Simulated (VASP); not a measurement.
# TaAlO3 (R-3) in VASP: density of states with PBE

Aim: the density of states of TaAlO3 with PBE.

Everything below comes from runs of VASP 6.6.1. Logs are shortened: lines on timing, memory, paths and dates and some standing lists are left out, and cuts for length are marked.

## Step 1: Starting point

It takes space group R-3 (No. 148, trigonal). Conventional cell: a = 4.880 Å, b = 4.880 Å, c = 15.023 Å, α = 90.00°, β = 90.00°, γ = 120.00°. Ta (site symmetry 3) has 6 O at 2.15 to 2.17 Å as nearest neighbours. Al (site symmetry 3) has 6 O at 1.86 to 2.00 Å as nearest neighbours. O (site symmetry 1) is surrounded by 2 Al at 1.86 to 2.00 Å.

The cell was built by a generator and needn't be a form met in nature.

## Step 2: Density of states, PBE

The input, POSCAR:

```
TaAlO3
1.0
    2.4399670000      1.4087160000      5.0076100000
   -2.4399670000      1.4087160000      5.0076100000
    0.0000000000     -2.8174320000      5.0076100000
Ta Al O
2 2 6
Direct
    0.6572300000      0.6572300000      0.6572300000
    0.3427700000      0.3427700000      0.3427700000
    0.8463930000      0.8463930000      0.8463930000
    0.1536070000      0.1536070000      0.1536070000
    0.9362760000      0.2233330000      0.5593570000
    0.5593570000      0.9362760000      0.2233330000
    0.2233330000      0.5593570000      0.9362760000
    0.0637240000      0.7766670000      0.4406430000
    0.4406430000      0.0637240000      0.7766670000
    0.7766670000      0.4406430000      0.0637240000
```

The input, INCAR.step1:

```
PREC = Accurate ; ENCUT = 520
EDIFF = 1E-7 ; ISMEAR = 0
SIGMA = 0.1 ; LREAL = False
LASPH = True ; NELM = 60
ALGO = Normal ; ISIF = 2
LWAVE = False ; LCHARG = True
LMAXMIX = 4 ; GGA = PE
KPAR = 4
```

The input, KPOINTS.step1:

```
Automatic mesh
0
Gamma
  8 8 8
```

The input, INCAR.step2:

```
PREC = Accurate ; ENCUT = 520
EDIFF = 1E-7 ; ISMEAR = -5
SIGMA = 0.1 ; LREAL = False
LASPH = True ; NELM = 60
ALGO = Normal ; ISIF = 2
LWAVE = False ; LCHARG = False
LMAXMIX = 4 ; GGA = PE
LORBIT = 11 ; KPAR = 4
NEDOS = 1001 ; ICHARG = 11
```

The input, KPOINTS.step2:

```
Automatic mesh
0
Gamma
  12 12 12
```

Potentials or basis: VASP PAW PBE potentials, release 64 (Ta_pv, Al, O).

Launch:

```bash
$ cat potpaw_PBE.64/Ta_pv/POTCAR potpaw_PBE.64/Al/POTCAR potpaw_PBE.64/O/POTCAR > POTCAR
$ cp INCAR.step1 INCAR
$ cp KPOINTS.step1 KPOINTS
$ mpirun -np 4 vasp_std > vasp.out
$ cp INCAR.step2 INCAR
$ cp KPOINTS.step2 KPOINTS
$ mpirun -np 4 vasp_std > vasp.out
```

OUTCAR:

```text
PREC = Accurate
   ENCUT = 520
   EDIFF = 1E-7
   ISMEAR = -5
   LREAL = False
   LASPH = True
   NELM = 60
   ISIF = 2
   GGA = PE
   LORBIT = 11
   ICHARG = 11

 ion  position               nearest neighbor table
   1  0.657  0.657  0.657-   5 2.15   6 2.15   7 2.15   9 2.17  10 2.17   8 2.17   2 2.83   2 2.83
                             2 2.83   3 2.84
   2  0.343  0.343  0.343-   8 2.15   9 2.15  10 2.15   6 2.17   7 2.17   5 2.17   1 2.83   1 2.83
                             1 2.83   4 2.84
   3  0.846  0.846  0.846-   7 1.86   6 1.86   5 1.86   9 2.00  10 2.00   8 2.00   1 2.84   4 2.84
                             4 2.84   4 2.84
   4  0.154  0.154  0.154-  10 1.86   9 1.86   8 1.86   6 2.00   7 2.00   5 2.00   2 2.84   3 2.84
                             3 2.84   3 2.84
   5  0.936  0.223  0.559-   3 1.86   4 2.00   1 2.15   2 2.17
   6  0.559  0.936  0.223-   3 1.86   4 2.00   1 2.15   2 2.17
   7  0.223  0.559  0.936-   3 1.86   4 2.00   1 2.15   2 2.17
   8  0.064  0.777  0.441-   4 1.86   3 2.00   2 2.15   1 2.17
   9  0.441  0.064  0.777-   4 1.86   3 2.00   2 2.15   1 2.17
  10  0.777  0.441  0.064-   4 1.86   3 2.00   2 2.15   1 2.17

  LATTYP: Found a trigonal (rhomboedric) cell.
 ALAT       =     5.7457878173
 COS(alpha) =     0.6393392399

  Lattice vectors:

 A1 = (   2.4399670000,   1.4087160000,   5.0076100000)
 A2 = (  -2.4399670000,   1.4087160000,   5.0076100000)
 A3 = (   0.0000000000,  -2.8174320000,   5.0076100000)

Analysis of symmetry for initial positions (statically):
=====================================================================
 Subroutine PRICEL returns:
 Original cell was already a primitive cell.

 Routine SETGRP: Setting up the symmetry group for a
 trigonal (rhombohedral) supercell.

 Subroutine GETGRP returns: Found  6 space group operations
 (whereof  6 operations were pure point group operations)
 out of a pool of 12 trial point group operations.

The static configuration has the point symmetry S_6 .

Analysis of symmetry for dynamics (positions and initial velocities):
=====================================================================
 Subroutine PRICEL returns:
 Original cell was already a primitive cell.

 Routine SETGRP: Setting up the symmetry group for a
 trigonal (rhombohedral) supercell.

 Subroutine GETGRP returns: Found  6 space group operations
 (whereof  6 operations were pure point group operations)
 out of a pool of 12 trial point group operations.

The dynamic configuration has the point symmetry S_6 .

 Subroutine INISYM returns: Found  6 space group operations
 (whereof  6 operations are pure point group operations),
 and found     1 'primitive' translations

----------------------------------------------------------------------------------------

                                     Primitive cell

  volume of cell :     103.2736

  direct lattice vectors                    reciprocal lattice vectors
     2.439967000  1.408716000  5.007610000     0.204920804  0.118311048  0.066565354
    -2.439967000  1.408716000  5.007610000    -0.204920804  0.118311048  0.066565354
     0.000000000 -2.817432000  5.007610000     0.000000000 -0.236622097  0.066565354

  length of vectors
     5.745787817  5.745787817  5.745788108     0.245806807  0.245806807  0.245806759

  position of ions in fractional coordinates (direct lattice)
     0.657230000  0.657230000  0.657230000
     0.342770000  0.342770000  0.342770000
     0.846393000  0.846393000  0.846393000
     0.153607000  0.153607000  0.153607000
     0.936276000  0.223333000  0.559357000
     0.559357000  0.936276000  0.223333000
     0.223333000  0.559357000  0.936276000
     0.063724000  0.776667000  0.440643000
     0.440643000  0.063724000  0.776667000
     0.776667000  0.440643000  0.063724000

  ion indices of the primitive-cell ions
   primitive index   ion index
                 1           1
                 2           2
                 3           3
                 4           4
                 5           5
                 6           6
                 7           7
                 8           8
                 9           9
                10          10

----------------------------------------------------------------------------------------

 KPOINTS: Automatic mesh

Automatic generation of k-mesh.
 Grid dimensions read from file:
 generate k-points for:   12   12   12

 Generating k-lattice:

  Cartesian coordinates                     Fractional coordinates (reciprocal lattice)
     0.017076734  0.009859254  0.005547113     0.083333333 -0.000000000 -0.000000000
    -0.017076734  0.009859254  0.005547113    -0.000000000  0.083333333 -0.000000000
     0.000000000 -0.019718508  0.005547113    -0.000000000 -0.000000000  0.083333333

  Length of vectors
     0.020483901  0.020483901  0.020483897

  Shift w.r.t. Gamma in fractional coordinates (k-lattice)
     0.000000000  0.000000000  0.000000000

 TETIRR: Found   1704 inequivalent tetrahedra from    10368

 Subroutine IBZKPT returns following result:
 ===========================================

 Found    294 irreducible k-points:

 Following reciprocal coordinates:
            Coordinates               Weight
  0.000000  0.000000  0.000000      1.000000
  0.083333 -0.000000  0.000000      6.000000
  0.166667  0.000000  0.000000      6.000000
  0.250000 -0.000000  0.000000      6.000000
  0.333333 -0.000000  0.000000      6.000000
  0.416667 -0.000000  0.000000      6.000000
[... 16 lines left out ...]
 -0.250000  0.083333 -0.000000      6.000000
  0.250000 -0.000000 -0.083333      6.000000
 [... further k-points ...]
   k-points           NKPTS =    294   k-points in BZ     NKDIM =    294   number of bands    NBANDS=     38
   number of dos      NEDOS =   1001   number of ions     NIONS =     10
   total plane-waves  NPLWV = 110592
   dimension x,y,z NGX =    48 NGY =   48 NGZ =   48
   dimension x,y,z NGXF=    96 NGYF=   96 NGZF=   96
   ions per type =               2   2   6
   NGX,Y,Z   is equivalent  to a cutoff of  13.89, 13.89, 13.89 a.u.
   NGXF,Y,Z  is equivalent  to a cutoff of  27.78, 27.78, 27.78 a.u.
 SYSTEM =  unknown system
   PREC   = accura    normal or accurate (medium, high low for compatibility)
   ISTART =      0    job   : 0-new  1-cont  2-samecut
   ICHARG =     11    charge: 1-file 2-atom 10-const
   ISPIN  =      1    spin polarized calculation?
   LNONCOLLINEAR =      F non collinear calculations
   LSORBIT =      F    spin-orbit coupling
   LASPH  =      T    aspherical Exc in radial PAW
   ENCUT  =  520.0 eV  38.22 Ry    6.18 a.u.  10.68 10.68 10.68*2*pi/ulx,y,z
   NELM   =     60;   NELMIN=  2; NELMDL=  0     # of ELM steps
   EDIFF  = 0.1E-06   stopping-criterion for ELM
   LREAL  =      F    real-space projection
   EDIFFG = 0.1E-05   stopping-criterion for IOM
   NSW    =      0    number of steps for IOM
   IBRION =     -1    ionic relax: 0-MD 1-quasi-New 2-CG
   NFREE  =      0    steps in history (QN), initial steepest desc. (CG)
   ISIF   =      2    stress and relaxation
   ISYM   =      2    0-nonsym 1-usesym 2-fastsym
   POTIM  = 0.5000    time-step for ionic-motion
   TEBEG  =    0.0;   TEEND  =   0.0 temperature during run
   PSTRESS=    0.0 pullay stress
   NELECT =      64.0000    total number of electrons
   NUPDOWN=      -1.0000    fix difference up-down
   EMIN   =  10.00;   EMAX   =-10.00  energy-range for DOS
   EFERMI =   0.00;   METHOD = LEGACY
   ISMEAR =    -5;   SIGMA  =   0.10  broadening in eV -4-tet -1-fermi 0-gaus
   EFERMI_NEDOS =   21; number of points for ismear=-14 and -15
   IALGO  =     38    algorithm
   IMIX   =      4    mixing-type and parameters
     AMIX     =   0.40;   BMIX     =  1.00
     AMIX_MAG =   1.60;   BMIX_MAG =  1.00
  volume/ion in A,a.u.               =      10.33        69.69
  Fermi-wavevector in a.u.,A,eV,Ry     =   1.395742  2.637570 26.505447  1.948095
  Thomas-Fermi vector in A             =   2.519164
   LORBIT       =     11    0 simple, 1 ext, 2 COOP (PROOUT), +10 PAW based schemes
   GGA     = PE    functional components
   LHFCALC =     F    Hartree Fock is set to
   AEXX    =    0.0000 exact exchange contribution
   IVDW    =     0    specifies the selected vdW correction
   LEPSILON=     F    determine dielectric tensor
   LRPA    =     F    only Hartree local field effects (RPA)
 non-spin polarized calculation
 Fermi weights with tetrahedron method with Bloechl corrections
  energy-cutoff  :      520.00
  volume of cell :      103.27
 maximum number of plane-waves:      2797
 NGX is ok and might be reduce to    48

 number of electron      63.9999995 magnetization

 Free energy of the ion-electron system (eV)
  ---------------------------------------------------
  ext. energy  EPLUGINS =         0.00000000
  ---------------------------------------------------
  free energy    TOTEN  =       -85.54284225 eV

  energy without entropy =      -85.54284225  energy(sigma->0) =      -85.54284225

 E-fermi :   7.3931     XC(G=0): -11.7284

 val. band max:        7.4135295471   @ k =  -0.4167   0.4167   0.3333
 cond. band min:       7.3910916142   @ k =  -0.3333   0.5000   0.3333
 fundamental gap:     -0.0224379329
 Fermi energy:         7.3931105559

 k-point     1 :       0.0000    0.0000    0.0000
  band No.  band energies     occupation
      1     -28.2536      2.00000
      2     -28.2536      2.00000
      3     -28.1384      2.00000
      4     -27.9125      2.00000
      5     -27.6356      2.00000
      6     -27.6356      2.00000
[... 30 lines left out ...]
     37      10.8867      0.00000
     38      12.0603      0.00000

 k-point     2 :       0.0833   -0.0000    0.0000
  band No.  band energies     occupation
      1     -28.2579      2.00000
      2     -28.2482      2.00000
      3     -28.1330      2.00000
      4     -27.9168      2.00000
      5     -27.6429      2.00000
      6     -27.6311      2.00000
[... 30 lines left out ...]
     37      10.8896      0.00000
     38      12.0215      0.00000

 k-point     3 :       0.1667    0.0000    0.0000
  band No.  band energies     occupation
      1     -28.2692      2.00000
      2     -28.2328      2.00000
      3     -28.1177      2.00000
      4     -27.9293      2.00000
      5     -27.6637      2.00000
      6     -27.6189      2.00000
[... 30 lines left out ...]
     37      10.9034      0.00000
     38      11.9767      0.00000

 k-point     4 :       0.2500   -0.0000    0.0000
  band No.  band energies     occupation
      1     -28.2838      2.00000
      2     -28.2097      2.00000
      3     -28.0941      2.00000
      4     -27.9483      2.00000
      5     -27.6948      2.00000
      6     -27.6030      2.00000
[... 30 lines left out ...]
     37      10.9920      0.00000
     38      11.9864      0.00000
[... 703 lines left out ...]
      4     -27.9840      2.00000
      5     -27.7580      2.00000
      6     -27.5766      2.00000
[... 30 lines left out ...]
     37      11.3668      0.00000
     38      12.0953      0.00000

 k-point    23 :      -0.2500    0.0833   -0.0000
  band No.  band energies     occupation
      1     -28.2955      2.00000
      2     -28.1899      2.00000
      3     -28.0756      2.00000
      4     -27.9626      2.00000
      5     -27.7209      2.00000
      6     -27.5905      2.00000
[... 30 lines left out ...]
     37      11.2606      0.00000
     38      11.9594      0.00000

 k-point    24 :       0.2500   -0.0000   -0.0833
  band No.  band energies     occupation
      1     -28.2956      2.00000
      2     -28.1894      2.00000
      3     -28.0765      2.00000
      4     -27.9620      2.00000
      5     -27.7211      2.00000
      6     -27.5905      2.00000
[... 30 lines left out ...]
     37      11.1333      0.00000
     38      12.0322      0.00000

 [... further k-points ...]
[... 5 lines left out ...]
  --------------------------------------------------------------------------------------
  -------------------------------------------------------------------------------------
  Total       -0.0498181     -0.0498182     -0.0215520      0.0000002     -0.0000000      0.0000000
  in kB       -0.7728743     -0.7728748     -0.3343565      0.0000031     -0.0000000      0.0000000
  external PRESSURE =      -0.6267019 kB  Pullay stress =       0.0000000 kB

 VOLUME and BASIS-vectors are now :
 -----------------------------------------------------------------------------
  energy-cutoff  :      520.00
  volume of cell :      103.27
      direct lattice vectors                 reciprocal lattice vectors
     2.439967000  1.408716000  5.007610000     0.204920804  0.118311048  0.066565354
    -2.439967000  1.408716000  5.007610000    -0.204920804  0.118311048  0.066565354
     0.000000000 -2.817432000  5.007610000     0.000000000 -0.236622097  0.066565354

 POSITION                                       TOTAL-FORCE (eV/Angst)
 -----------------------------------------------------------------------------------
      0.00000      0.00000      9.87345         0.000000      0.000000      0.010891
      0.00000      0.00000      5.14938         0.000000      0.000000     -0.010891
      0.00000      0.00000     12.71522         0.000000      0.000000     -0.000424
      0.00000      0.00000      2.30761         0.000000      0.000000      0.000424
      1.73956      0.05761      8.60791        -0.001765      0.003847      0.001495
     -0.91967      1.47770      8.60791        -0.002449     -0.003453      0.001495
     -0.81989     -1.53531      8.60791         0.004215     -0.000395      0.001495
     -1.73956     -0.05761      6.41492         0.001765     -0.003847     -0.001495
      0.91967     -1.47770      6.41492         0.002449      0.003453     -0.001495
      0.81989      1.53531      6.41492        -0.004215      0.000395     -0.001495
 -----------------------------------------------------------------------------------
    total drift:                                0.000000     -0.000000      0.000000

  FREE ENERGIE OF THE ION-ELECTRON SYSTEM (eV)
  ---------------------------------------------------
  free  energy   TOTEN  =       -85.5428422502 eV

  energy  without entropy=      -85.5428422502  energy(sigma->0) =      -85.54284225

 total charge

# of ion       s       p       d       tot
------------------------------------------
    1        0.273   6.189   2.385   8.847
    2        0.273   6.189   2.385   8.847
    3        0.314   0.388   0.000   0.702
    4        0.314   0.388   0.000   0.702
    5        1.551   3.559   0.000   5.110
    6        1.551   3.559   0.000   5.110
    7        1.551   3.559   0.000   5.110
    8        1.551   3.559   0.000   5.110
    9        1.551   3.559   0.000   5.110
   10        1.551   3.559   0.000   5.110
--------------------------------------------------
tot         10.479  34.507   4.770  49.757
```

Wall time 8 min (4 MPI ranks of Intel Xeon Platinum 8559C (Emerald Rapids), shared host); peak memory 1 GiB.

Results:

* Valence electrons inside the program's atomic spheres: Ta 8.85; Al 0.70; O 5.11

States per cell in windows of 1 eV (zero at the Fermi level; states under -8 eV left out):
```
from (eV)  total  Ta1_d  Ta2_d  O6_p  O9_p  O5_p  O8_p
     -8.0   5.48   0.18   0.18  0.46  0.46  0.46  0.46
     -7.0   6.01   0.27   0.27  0.55  0.55  0.55  0.55
     -6.0   8.20   0.30   0.30  0.82  0.82  0.82  0.82
     -5.0   8.85   0.13   0.13  1.00  1.00  1.00  1.00
     -4.0   1.96   0.02   0.02  0.24  0.24  0.24  0.24
     -3.0   0.00   0.00   0.00  0.00  0.00  0.00  0.00
     -2.0   0.01   0.00   0.00  0.00  0.00  0.00  0.00
     -1.0   3.88   1.19   1.19  0.08  0.08  0.08  0.08
      0.0   2.13   0.67   0.67  0.05  0.05  0.05  0.05
      1.0   0.53   0.16   0.16  0.01  0.01  0.01  0.01
      2.0   3.58   1.11   1.11  0.06  0.06  0.06  0.06
      3.0   3.13   0.98   0.98  0.04  0.04  0.04  0.04
      4.0   2.91   0.84   0.84  0.05  0.05  0.05  0.05
      5.0   0.00   0.00   0.00  0.00  0.00  0.00  0.00
```

Caveat: tetrahedron occupations give inexact forces and stress in metals. Spin-orbit coupling is left out, which matters for the levels of Ta.
